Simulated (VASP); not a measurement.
# SnGe2: structure and properties in VASP, part 2 of 5

Wanted: the relaxed cell of SnGe2 and its properties. The cell is invented: it takes the structure of a Materials Project entry for CaGe2 (space group 166 there), with some of its atoms replaced by other elements, volume scaled by an estimate. It may not be a known or stable phase. The atoms of the start are displaced at random from the sites of a R-3m cell.

VASP 6.6.1, plane waves and PAW; the level of theory is named at each step.

So far. Step 2 (Rough relaxation of the start cell): It ends with a largest force of 0.014 eV/Å and a pressure of 0.04 GPa.

## (3) Relaxing cell and atoms (PBEsol)

Level of this step: PBEsol; plane waves and PAW (Sn_d, Ge_d); invented cell (VASP).

Properties are meant for the cell that this level of theory prefers, so cell and atoms are relaxed first (ISIF = 3) until forces and stress are small; EDIFFG sets the threshold.

Contents of INCAR:

```
SYSTEM = SnGe2
PREC = Accurate
ENCUT = 410
EDIFF = 1E-06
NELM = 100
ISMEAR = 0
SIGMA = 0.05
LREAL = .FALSE.
ALGO = Normal
GGA = PS
NBANDS = 27
LORBIT = 11
LWAVE = .FALSE.
LCHARG = .FALSE.
IBRION = 2
NSW = 60
ISIF = 3
EDIFFG = -0.01
```

Contents of POSCAR:

```
SnGe2
1.0
    1.9540245700      1.1281566100      5.2126320000
   -1.9540245700      1.1281566100      5.2126320000
    0.0000000000     -2.2563132200      5.2126320000
Sn Ge
1 2
Direct
    0.5000000000      0.5000000000      0.5000000000
    0.2936809320      0.2936809320      0.2936809320
    0.7063190680      0.7063190680      0.7063190680
```

Contents of KPOINTS:

```
Automatic mesh
0
Gamma
8 8 8
0 0 0
```

The projector-augmented-wave data sets are Sn_d and Ge_d (PBE family, release 64).

The cell reached was symmetrised within 0.01 Å before this step, which raises the operations from 1 to 12, which the run then keeps.

Launch:

```
$ mpirun -np 1 vasp_std
```

Log:

```text
[banner, memory and clock lines left out]
running    1 mpi-ranks, on    1 nodes
 distrk:  each k-point on    1 cores,    1 groups
 distr:  one band on    1 cores,    1 groups

 POSCAR found type information on POSCAR SnGe
 POSCAR found :  2 types and       3 ions
 [... a notice as in an earlier step ...]

 LDA part: xc-table for (Slater+PW92), standard interpolation
 POSCAR, INCAR and KPOINTS ok, starting setup
 FFT: planning ... GRIDC
 FFT: planning ... GRID_SOFT
 FFT: planning ... GRID
 WAVECAR not read
 entering main loop
       N       E                     dE             d eps       ncg     rms          rms(c)
DAV:   1     0.308559990627E+03    0.30856E+03   -0.19627E+04  3844   0.337E+03
DAV:   2     0.346212540269E+02   -0.27394E+03   -0.26939E+03  3534   0.606E+02
DAV:   3    -0.118043959397E+02   -0.46426E+02   -0.45948E+02  3980   0.181E+02
DAV:   4    -0.138020796244E+02   -0.19977E+01   -0.19936E+01  4046   0.442E+01
DAV:   5    -0.138417838433E+02   -0.39704E-01   -0.39699E-01  3894   0.652E+00    0.295E+00
DAV:   6    -0.136927621125E+02    0.14902E+00   -0.28518E-01  4199   0.386E+00    0.164E+00
DAV:   7    -0.136686116452E+02    0.24150E-01   -0.98882E-02  4346   0.256E+00    0.455E-01
DAV:   8    -0.136663654731E+02    0.22462E-02   -0.12634E-02  3865   0.910E-01    0.112E-01
DAV:   9    -0.136663708787E+02   -0.54056E-05   -0.10475E-03  4155   0.258E-01    0.623E-02
DAV:  10    -0.136663801186E+02   -0.92399E-05   -0.10553E-04  4525   0.118E-01    0.243E-02
DAV:  11    -0.136663800869E+02    0.31647E-07   -0.11427E-05  4126   0.325E-02    0.395E-03
DAV:  12    -0.136663798337E+02    0.25328E-06   -0.34254E-06  3395   0.249E-02
   1 F= -.13666380E+02 E0= -.13665829E+02  d E =-.136664E+02
 curvature:   0.00 expect dE= 0.000E+00 dE for cont linesearch  0.000E+00
 trial: gam= 0.00000 g(F)=  0.863E-03 g(S)=  0.228E-01 ort = 0.000E+00 (trialstep = 0.100E+01)
 search vector abs. value=  0.236E-01
 bond charge predicted
       N       E                     dE             d eps       ncg     rms          rms(c)
DAV:   1    -0.138134319249E+02   -0.14705E+00   -0.29131E+00  4779   0.154E+01    0.218E+00
DAV:   2    -0.137282264333E+02    0.85205E-01   -0.16278E-01  4255   0.605E+00    0.132E+00
DAV:   3    -0.136823369968E+02    0.45889E-01   -0.81205E-02  5300   0.433E+00    0.146E-01
DAV:   4    -0.136830070478E+02   -0.67005E-03   -0.17665E-02  3733   0.165E+00    0.857E-02
DAV:   5    -0.136829879240E+02    0.19124E-04   -0.63026E-04  4437   0.340E-01    0.356E-02
DAV:   6    -0.136829926055E+02   -0.46815E-05   -0.62660E-05  3844   0.768E-02    0.123E-02
DAV:   7    -0.136829904558E+02    0.21497E-05   -0.53811E-06  4148   0.430E-02    0.308E-03
DAV:   8    -0.136829904927E+02   -0.36867E-07   -0.14656E-06  2036   0.147E-02
   2 F= -.13682990E+02 E0= -.13682347E+02  d E =-.166107E-01
[...]
3 F= -.13687055E+02 E0= -.13685905E+02  d E =-.206747E-01
[...]
4 F= -.13688093E+02 E0= -.13687231E+02  d E =-.217127E-01
[...]
5 F= -.13688101E+02 E0= -.13687225E+02  d E =-.217208E-01
 curvature:  -0.90 expect dE=-0.188E-03 dE for cont linesearch -0.163E-06
 ZBRENT: accuracy reached
 trial: gam= 0.01157 g(F)=  0.669E-05 g(S)=  0.201E-03 ort =-0.653E-04 (trialstep = 0.118E+01)
 search vector abs. value=  0.210E-03
 bond charge predicted
       N       E                     dE             d eps       ncg     rms          rms(c)
DAV:   1    -0.136943310975E+02   -0.62305E-02   -0.10633E-01  4447   0.511E+00    0.454E-01
DAV:   2    -0.136895677936E+02    0.47633E-02   -0.81827E-03  4383   0.139E+00    0.219E-01
DAV:   3    -0.136882325378E+02    0.13353E-02   -0.29396E-03  4549   0.767E-01    0.475E-02
DAV:   4    -0.136881517892E+02    0.80749E-04   -0.20015E-04  4276   0.186E-01    0.196E-02
DAV:   5    -0.136881474176E+02    0.43716E-05   -0.12634E-05  4339   0.379E-02    0.689E-03
DAV:   6    -0.136881476708E+02   -0.25314E-06   -0.63494E-07  1823   0.987E-03
   6 F= -.13688148E+02 E0= -.13687305E+02  d E =-.470291E-04
 trial-energy change:   -0.000047  1 .order   -0.000107   -0.000245    0.000031
 step:   0.6711(harm=  1.0466)  dis= 0.00023  next Energy=   -13.688159 (dE=-0.586E-04)
 reached required accuracy - stopping structural energy minimisation
```

The job ended after 6.2 min (1 MPI rank of AMD EPYC 9R14 (Zen 4), shared host; peak memory 0.26 GiB).

From OUTCAR (step 3):

```text
  LATTYP: Found a trigonal (rhomboedric) cell.
 ALAT       =     5.6800071940
 COS(alpha) =     0.7633032669

 Subroutine GETGRP returns: Found 12 space group operations
 (whereof 12 operations were pure point group operations)

The static configuration has the point symmetry D_3d.

 Found     65 irreducible k-points:

   k-points           NKPTS =     65   k-points in BZ     NKDIM =     65   number of bands    NBANDS=     27

   dimension x,y,z NGX =    40 NGY =   40 NGZ =   40
   dimension x,y,z NGXF=    80 NGYF=   80 NGZF=   80

   ENCUT  =  410.0 eV  30.13 Ry    5.49 a.u.   9.38  9.38  9.38*2*pi/ulx,y,z

   NELECT =      42.0000    total number of electrons

 E-fermi :   6.6552

 k-point     1 :       0.0000    0.0000    0.0000
  band No.  band energies     occupation
    ...
     14     -14.8277      2.00000
     15     -14.8277      2.00000
     16      -5.8739      2.00000
     17      -0.3737      2.00000
     18       0.0120      2.00000
     19       6.8910      0.00000
     20       6.8910      0.00000
     21       7.5600      0.00000
     22       9.3936      0.00000
     23       9.3936      0.00000
    ...

 k-point     2 :       0.1250    0.0000   -0.0000
  band No.  band energies     occupation
    ...
     16      -5.6657      2.00000
     17      -0.4511      2.00000
     18       0.4497      2.00000
     19       4.7789      2.00000
     20       6.4791      2.00000
     21       7.4402      0.00000
     22       8.8549      0.00000
     23       8.9122      0.00000
     24      10.5881      0.00000
     25      11.2818      0.00000
    ...

  Total        0.0062720      0.0062720      0.0067660      0.0000000     -0.0000000      0.0000000
  in kB        0.1484062      0.1484062      0.1600964      0.0000000     -0.0000000      0.0000000
  external PRESSURE =       0.1523030 kB  Pullay stress =       0.0000000 kB

  energy-cutoff  :      410.00
  volume of cell :       67.71
      direct lattice vectors                 reciprocal lattice vectors
     1.914497902  1.105335878  5.332881786     0.261165081  0.150783730  0.062505292
    -1.914497902  1.105335878  5.332881786    -0.261165081  0.150783730  0.062505292
     0.000000000 -2.210671755  5.332881786     0.000000000 -0.301567460  0.062505292

 POSITION                                       TOTAL-FORCE (eV/Angst)
 -----------------------------------------------------------------------------------
      0.00000      0.00000      7.99932         0.000000      0.000000     -0.000000
      0.00000      0.00000      4.69004         0.000000      0.000000     -0.009223
      0.00000      0.00000     11.30861         0.000000      0.000000      0.009223
 -----------------------------------------------------------------------------------
    total drift:                                0.000000      0.000000     -0.000000

  FREE ENERGIE OF THE ION-ELECTRON SYSTEM (eV)
  ---------------------------------------------------
  free  energy   TOTEN  =       -13.6881476708 eV

  energy  without entropy=      -13.6864629390  energy(sigma->0) =      -13.68730530

 total charge
# of ion       s       p       d       tot
------------------------------------------
    1        1.294   0.866   9.991  12.151
    2        1.193   1.100  10.021  12.314
    3        1.193   1.100  10.021  12.314
--------------------------------------------------
tot          3.679   3.066  30.033  36.779

[... 1 part as in an earlier step ...]

[... 7 further parts left out ...]
```

CONTCAR:

```
SnGe2
   1.00000000000000
     1.9144979017261960    1.1053358775223499    5.3328817860980502
    -1.9144979017261960    1.1053358775223499    5.3328817860980502
     0.0000000000000000   -2.2106717550446997    5.3328817860980502
  Sn              Ge
     1     2
Direct
     0.5000000000000000    0.5000000000000000    0.5000000000000000
     0.2931522625400371    0.2931522625400371    0.2931522625400371
     0.7068477374599627    0.7068477374599627    0.7068477374599627
```

The run keeps the 12 symmetry operations of its start, so it cannot find a distortion of lower symmetry.

Relaxation path:

```csv
step,energy less that of the first step (eV),largest force (eV/Å),pressure (GPa),volume (Å³)
1,0.0000,0.0946,-0.35,68.95
2,-0.0166,0.0144,-0.25,68.44
3,-0.0207,0.0199,-0.03,67.75
4,-0.0217,0.0065,-0.16,67.98
5,-0.0217,0.0083,-0.15,67.96
6,-0.0218,0.0092,0.02,67.71
```

| conventional cell, symmetrised | before | after | change |
| --- | --- | --- | --- |
| a (Å) | 3.908 | 3.829 | -2.0 % |
| b (Å) | 3.908 | 3.829 | -2.0 % |
| c (Å) | 15.638 | 15.999 | +2.3 % |
| volume (Å³/atom) | 22.98 | 22.57 | -1.8 % |

The relaxed structure:

```
Sn Ge
1.0
     1.91450    1.10534    5.33288
    -1.91450    1.10534    5.33288
     0.00000   -2.21067    5.33288
Sn Ge
1 2
Cartesian
  0.0000 0.0000 7.9993
  0.0000 0.0000 4.6900
  0.0000 0.0000 11.3086
```

This step gave:

| Property | Result |
| --- | --- |
| irreducible k-points | 65 |
| symmetry operations | 12 |
| free energy (TOTEN) | -13.69 eV |
| energy at zero smearing | -13.69 eV |
| Fermi energy | 6.655 eV |
| pressure | 0.01523 GPa |
| SCF cycles over all ionic steps | 46 |

It ends with a largest force of 0.009 eV/Å and a pressure of 0.02 GPa.

## (4) Second relaxation

The basis stayed that of the start cell while the cell moved. A rerun from the cell reached resets it; the error of the finite cutoff stays.

INCAR is that of step 3.

Contents of POSCAR:

```
SnGe2
1.0
    1.9144979017      1.1053358775      5.3328817861
   -1.9144979017      1.1053358775      5.3328817861
    0.0000000000     -2.2106717550      5.3328817861
Sn Ge
1 2
Direct
    0.5000000000      0.5000000000      0.5000000000
    0.2931522625      0.2931522625      0.2931522625
    0.7068477375      0.7068477375      0.7068477375
```

KPOINTS is that of step 3.

Launch:

```
$ mpirun -np 1 vasp_std
```

Log:

```text
[... set-up lines as in an earlier step ...]
 entering main loop
       N       E                     dE             d eps       ncg     rms          rms(c)
DAV:   1     0.306029199856E+03    0.30603E+03   -0.19682E+04  3878   0.339E+03
DAV:   2     0.332228696803E+02   -0.27281E+03   -0.26792E+03  3526   0.600E+02
DAV:   3    -0.119302281592E+02   -0.45153E+02   -0.44663E+02  3923   0.179E+02
DAV:   4    -0.138503003923E+02   -0.19201E+01   -0.19130E+01  4032   0.435E+01
DAV:   5    -0.138896800023E+02   -0.39380E-01   -0.39372E-01  3868   0.638E+00    0.304E+00
DAV:   6    -0.137121978813E+02    0.17748E+00   -0.37354E-01  4143   0.415E+00    0.166E+00
DAV:   7    -0.136889979043E+02    0.23200E-01   -0.10853E-01  4297   0.260E+00    0.499E-01
DAV:   8    -0.136862736786E+02    0.27242E-02   -0.16360E-02  4157   0.101E+00    0.126E-01
DAV:   9    -0.136861725014E+02    0.10118E-03   -0.21278E-03  4121   0.381E-01    0.673E-02
DAV:  10    -0.136861772329E+02   -0.47315E-05   -0.28325E-04  4076   0.153E-01    0.332E-02
DAV:  11    -0.136861755061E+02    0.17268E-05   -0.44995E-05  4697   0.473E-02    0.548E-03
DAV:  12    -0.136861750320E+02    0.47411E-06   -0.11461E-05  4211   0.352E-02    0.415E-03
DAV:  13    -0.136861750015E+02    0.30462E-07   -0.61856E-07  1881   0.701E-03
   1 F= -.13686175E+02 E0= -.13685333E+02  d E =-.136862E+02
 curvature:   0.00 expect dE= 0.000E+00 dE for cont linesearch  0.000E+00
 trial: gam= 0.00000 g(F)=  0.592E-05 g(S)=  0.132E-03 ort = 0.000E+00 (trialstep = 0.100E+01)
 search vector abs. value=  0.138E-03
 bond charge predicted
       N       E                     dE             d eps       ncg     rms          rms(c)
DAV:   1    -0.136890235771E+02   -0.28485E-02   -0.49826E-02  4455   0.352E+00    0.308E-01
DAV:   2    -0.136868461543E+02    0.21774E-02   -0.39071E-03  4381   0.947E-01    0.149E-01
DAV:   3    -0.136862280740E+02    0.61808E-03   -0.13875E-03  4555   0.524E-01    0.318E-02
DAV:   4    -0.136861847019E+02    0.43372E-04   -0.96530E-05  4277   0.129E-01    0.135E-02
DAV:   5    -0.136861795772E+02    0.51247E-05   -0.60763E-06  4211   0.264E-02    0.470E-03
DAV:   6    -0.136861794218E+02    0.15533E-06   -0.29158E-07  1794   0.651E-03
   2 F= -.13686179E+02 E0= -.13685316E+02  d E =-.442034E-05
 trial-energy change:   -0.000004  1 .order   -0.000054   -0.000138    0.000029
 step:   0.8236(harm=  0.8236)  dis= 0.00031  next Energy=   -13.686232 (dE=-0.567E-04)
 reached required accuracy - stopping structural energy minimisation
```

Elapsed: 2.5 min, on 1 MPI rank; peak memory 0.25 GiB.

From OUTCAR (step 4):

```text
  LATTYP: Found a trigonal (rhomboedric) cell.
 ALAT       =     5.7729280060
 COS(alpha) =     0.7800380803

The static configuration has the point symmetry D_3d.

 Found     65 irreducible k-points:

   ENCUT  =  410.0 eV  30.13 Ry    5.49 a.u.   9.53  9.53  9.53*2*pi/ulx,y,z

   NELECT =      42.0000    total number of electrons

 E-fermi :   6.6269

 k-point     1 :       0.0000    0.0000    0.0000
  band No.  band energies     occupation
    ...
     14     -14.8558      2.00000
     15     -14.8558      2.00000
     16      -5.8813      2.00000
     17      -0.3956      2.00000
     18      -0.0085      2.00000
     19       6.8655      0.00000
     20       6.8655      0.00000
     21       7.5225      0.00000
     22       9.3589      0.00000
     23       9.3589      0.00000
    ...

 k-point     2 :       0.1250    0.0000    0.0000
  band No.  band energies     occupation
    ...
     16      -5.6735      2.00000
     17      -0.4723      2.00000
     18       0.4268      2.00000
     19       4.7551      2.00000
     20       6.4549      2.00000
     21       7.4072      0.00000
     22       8.8209      0.00000
     23       8.8793      0.00000
     24      10.5542      0.00000
     25      11.2490      0.00000
    ...

  Total       -0.0063815     -0.0063815     -0.0176852      0.0000000      0.0000000      0.0000000
  in kB       -0.1506193     -0.1506193     -0.4174140      0.0000000      0.0000000      0.0000000
  external PRESSURE =      -0.2395508 kB  Pullay stress =       0.0000000 kB

  energy-cutoff  :      410.00
  volume of cell :       67.88
      direct lattice vectors                 reciprocal lattice vectors
     1.916025861  1.106218045  5.337782545     0.260956812  0.150663486  0.062447904
    -1.916025861  1.106218045  5.337782545    -0.260956812  0.150663486  0.062447904
     0.000000000 -2.212436091  5.337782545     0.000000000 -0.301326971  0.062447904

 POSITION                                       TOTAL-FORCE (eV/Angst)
 -----------------------------------------------------------------------------------
      0.00000      0.00000      8.00667         0.000000     -0.000000     -0.000000
      0.00000      0.00000      4.69397         0.000000      0.000000      0.004036
      0.00000      0.00000     11.31938         0.000000      0.000000     -0.004036
 -----------------------------------------------------------------------------------
    total drift:                                0.000000      0.000000     -0.000000

  FREE ENERGIE OF THE ION-ELECTRON SYSTEM (eV)
  ---------------------------------------------------
  free  energy   TOTEN  =       -13.6861794218 eV

  energy  without entropy=      -13.6844523914  energy(sigma->0) =      -13.68531591

 total charge
# of ion       s       p       d       tot
------------------------------------------
    1        1.294   0.864   9.990  12.149
    2        1.193   1.098  10.021  12.311
    3        1.193   1.098  10.021  12.311
--------------------------------------------------
tot          3.680   3.060  30.031  36.772

[... 4 parts as in an earlier step ...]

[... 7 further parts left out ...]
```

Little changed from the start: no atom moved by 0.005 Å and no cell edge by 0.1 %.

Numbers from this step:

```
Fermi energy                    : 6.627 eV
pressure                        : -0.02396 GPa
SCF cycles over all ionic steps : 19
```

It ends with a largest force of 0.004 eV/Å and a pressure of -0.02 GPa.

[end of part 2 of 5]

[Lines on the potential files, build, host, timing and source positions are cut from VASP's logs without a mark.]

[Logs are printed without paths, hosts, clocks, repeated set-up lines and the standing remarks that a program may print on its own settings, such as how far it seeks lower states.]

[Hosts, paths, dates, database ids (printed as entryN), source tags and the programs' standing remarks are cut or masked in the printed files.]

[A measured line is paired with the nearest computed mode of its activity, which favours agreement.]

[In band tables of VASP the shares of atoms and orbitals are scaled to a sum of 1 inside the atoms' spheres.]
